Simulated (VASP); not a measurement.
Output of a VASP run:

OUTCAR:
```
 ion  position               nearest neighbor table
   1  0.000  0.000  0.000-   2 2.50   3 2.50   3 2.50   2 2.50   3 2.50   2 2.50
   2  0.333  0.667  0.276-   1 2.50   1 2.50   1 2.50
   3  0.667  0.333  0.724-   1 2.50   1 2.50   1 2.50
  LATTYP: Found a hexagonal cell.
 ALAT       =     3.3957267849
 C/A-ratio  =     1.6655694939
 Subroutine PRICEL returns:
 Original cell was already a primitive cell.
 Subroutine GETGRP returns: Found 12 space group operations
The static configuration has the point symmetry D_3d.
The dynamic configuration has the point symmetry D_3d.
 Subroutine INISYM returns: Found 12 space group operations
 Subroutine IBZKPT returns following result:
 Found     72 irreducible k-points:

 Following reciprocal coordinates:
            Coordinates               Weight
  0.000000  0.000000  0.000000      1.000000
  0.100000  0.000000  0.000000      6.000000
  0.200000  0.000000  0.000000      6.000000
  0.300000 -0.000000  0.000000      6.000000
  0.400000  0.000000  0.000000      6.000000
  0.500000 -0.000000  0.000000      3.000000
  0.100000  0.100000  0.000000      6.000000
  0.200000  0.100000  0.000000     12.000000
  0.300000  0.100000  0.000000     12.000000
  0.400000  0.100000  0.000000     12.000000
  0.200000  0.200000  0.000000      6.000000
  0.300000  0.200000  0.000000     12.000000
  0.400000  0.200000  0.000000      6.000000
  0.300000  0.300000  0.000000      6.000000
  0.000000  0.000000  0.166667      2.000000
  0.100000  0.000000  0.166667      6.000000
  0.000000  0.100000  0.166667      6.000000
  0.200000  0.000000  0.166667      6.000000
  0.000000  0.200000  0.166667      6.000000
  0.300000 -0.000000  0.166667      6.000000
 -0.000000  0.300000  0.166667      6.000000
  0.400000  0.000000  0.166667      6.000000
  0.000000  0.400000  0.166667      6.000000
  0.500000 -0.000000  0.166667      6.000000
  0.100000  0.100000  0.166667     12.000000
  0.200000  0.100000  0.166667     12.000000
 -0.100000  0.300000  0.166667     12.000000
  0.300000  0.100000  0.166667     12.000000
 -0.100000  0.400000  0.166667     12.000000
  0.400000  0.100000  0.166667     12.000000
 -0.100000  0.500000  0.166667     12.000000
  0.200000  0.200000  0.166667     12.000000
  0.300000  0.200000  0.166667     12.000000
 -0.200000  0.500000  0.166667     12.000000
  0.400000  0.200000  0.166667     12.000000
  0.300000  0.300000  0.166667     12.000000
  0.000000  0.000000  0.333333      2.000000
  0.100000  0.000000  0.333333      6.000000
  0.000000  0.100000  0.333333      6.000000
  0.200000  0.000000  0.333333      6.000000
   k-points           NKPTS =     72   k-points in BZ     NKDIM =     72   number of bands    NBANDS=     16
   number of dos      NEDOS =    301   number of ions     NIONS =      3
   total plane-waves  NPLWV =  32928
   dimension x,y,z NGX =    28 NGY =   28 NGZ =   42
   dimension x,y,z NGXF=    56 NGYF=   56 NGZF=   84
   ions per type =               1   2
   PREC   = accura    normal or accurate (medium, high low for compatibility)
   ISTART =      0    job   : 0-new  1-cont  2-samecut
   ICHARG =      2    charge: 1-file 2-atom 10-const
   ISPIN  =      1    spin polarized calculation?
   LNONCOLLINEAR =      F non collinear calculations
   LSORBIT =      F    spin-orbit coupling
   INIWAV =      1    electr: 0-lowe 1-rand  2-diag
   ENCUT  =  500.0 eV  36.75 Ry    6.06 a.u.   6.19  6.19 10.31*2*pi/ulx,y,z
   NELM   =    100;   NELMIN=  2; NELMDL= -5     # of ELM steps
   EDIFF  = 0.1E-05   stopping-criterion for ELM
   LREAL  =      F    real-space projection
   NLSPLINE    = F    spline interpolate recip. space projectors
   LMAXMIX     =    4 max onsite mixed and CHGCAR
   VOSKOWN=      0    Vosko Wilk Nusair interpolation
   EDIFFG = -.2E-01   stopping-criterion for IOM
   NSW    =     40    number of steps for IOM
...
```

File OSZICAR:
```
       N       E                     dE             d eps       ncg     rms          rms(c)
DAV:   1     0.194325879745E+03    0.19433E+03   -0.11523E+04  2304   0.146E+03
DAV:   2    -0.226207546801E+01   -0.19659E+03   -0.19467E+03  2480   0.372E+02
DAV:   3    -0.214505848343E+02   -0.19189E+02   -0.18741E+02  3688   0.102E+02
DAV:   4    -0.219323431130E+02   -0.48176E+00   -0.48167E+00  2712   0.169E+01
DAV:   5    -0.219499834891E+02   -0.17640E-01   -0.17630E-01  3696   0.277E+00    0.134E+01
DAV:   6    -0.207977101129E+02    0.11523E+01   -0.40268E+01  3040   0.479E+01    0.973E+00
DAV:   7    -0.195925494025E+02    0.12052E+01   -0.22581E+01  3160   0.320E+01    0.487E+00
DAV:   8    -0.194115350336E+02    0.18101E+00   -0.26370E+00  2888   0.130E+01    0.154E+00
DAV:   9    -0.193863121989E+02    0.25223E-01   -0.26315E-01  2896   0.423E+00    0.383E-01
DAV:  10    -0.193870941306E+02   -0.78193E-03   -0.94292E-03  2568   0.967E-01    0.152E-01
DAV:  11    -0.193870782940E+02    0.15837E-04   -0.65902E-03  3416   0.591E-01    0.124E-01
DAV:  12    -0.193868888509E+02    0.18944E-03   -0.98576E-04  2920   0.223E-01    0.379E-02
DAV:  13    -0.193868874572E+02    0.13937E-05   -0.52568E-05  3016   0.577E-02    0.891E-03
DAV:  14    -0.193868863878E+02    0.10694E-05   -0.68413E-06  2640   0.172E-02    0.256E-03
DAV:  15    -0.193868864232E+02   -0.35452E-07   -0.38825E-07  1400   0.556E-03
   1 F= -.17624298E+02 E0= -.17624005E+02  d E =-.176243E+02
```

OUTCAR:
```
------------------------ aborting loop because EDIFF is reached ----------------------------------------
  FORCE on cell =-STRESS in cart. coord.  units (eV):
  Direction    XX          YY          ZZ          XY          YZ          ZX
  --------------------------------------------------------------------------------------
  Total        1.7515630      1.7515631      1.7942114      0.0000000      0.0000000     -0.0000000
  in kB       49.6872261     49.6872291     50.8970488      0.0000000      0.0000000     -0.0000000
  external PRESSURE =       0.0905013 kB  Pullay stress =      50.0000000 kB
  volume of cell :       56.48
      direct lattice vectors                 reciprocal lattice vectors
     1.697863354 -2.940785683  0.000000000     0.294487774 -0.170022591  0.000000000
     1.697863354  2.940785683  0.000000000     0.294487774  0.170022591  0.000000000
     0.000000000  0.000000000  5.655818943     0.000000000  0.000000000  0.176809055
  FREE ENERGIE OF THE ION-ELECTRON SYSTEM (eV)
  ---------------------------------------------------
  free  energy   TOTEN  =       -19.3868864232 eV

  energy  without entropy=      -19.3860093618  energy(sigma->0) =      -19.38659407
  enthalpy is  TOTEN    =       -17.6242975438 eV   P V=        1.7625888794

 reached required accuracy - stopping structural energy minimisation
```
(Selected blocks of OUTCAR.)

### POSCAR
```
TiSe2
1
    1.6978633536    -2.9407856825    -0.0000000000
    1.6978633536     2.9407856825    -0.0000000000
    0.0000000000     0.0000000000     5.6558189427
Ti Se
1 2
Direct
  0.0000000000   0.0000000000   0.0000000000
  0.3333330000   0.6666670000   0.2756813834
  0.6666670000   0.3333330000   0.7243186166
```

**Question.** Write an INCAR and KPOINTS that could have produced this output.

**Answer.** This is not unique; one that fits is the input of the run itself, PBEsol GGA, plane waves, VASP's PBE PAW potentials (set 64).

INCAR:
```
ALGO = Normal
EDIFF = 1E-6
EDIFFG = -0.02
ENCUT = 500
GGA = PS
IBRION = 2
ISIF = 3
ISMEAR = 1
LASPH = .True.
LCHARG = .False.
LMAXMIX = 4
LREAL = .False.
LWAVE = .False.
NELM = 100
NSW = 40
PREC = Accurate
PSTRESS = 50
SIGMA = 0.1
SYSTEM = TiSe2
```

**KPOINTS**
```
Automatic mesh
0
Gamma
10 10 6
0 0 0
```

POTCAR, in this order: Ti_sv Se (PBE.64 set). Program: vasp_std.

Without a dispersion term in the relaxation, distances and binding between the weakly bound layers, chains or molecules are unreliable, and so is what depends on them.

The compound is TiSe2 in the 1T layered structure. It was relaxed first under an external pressure of 5 GPa.
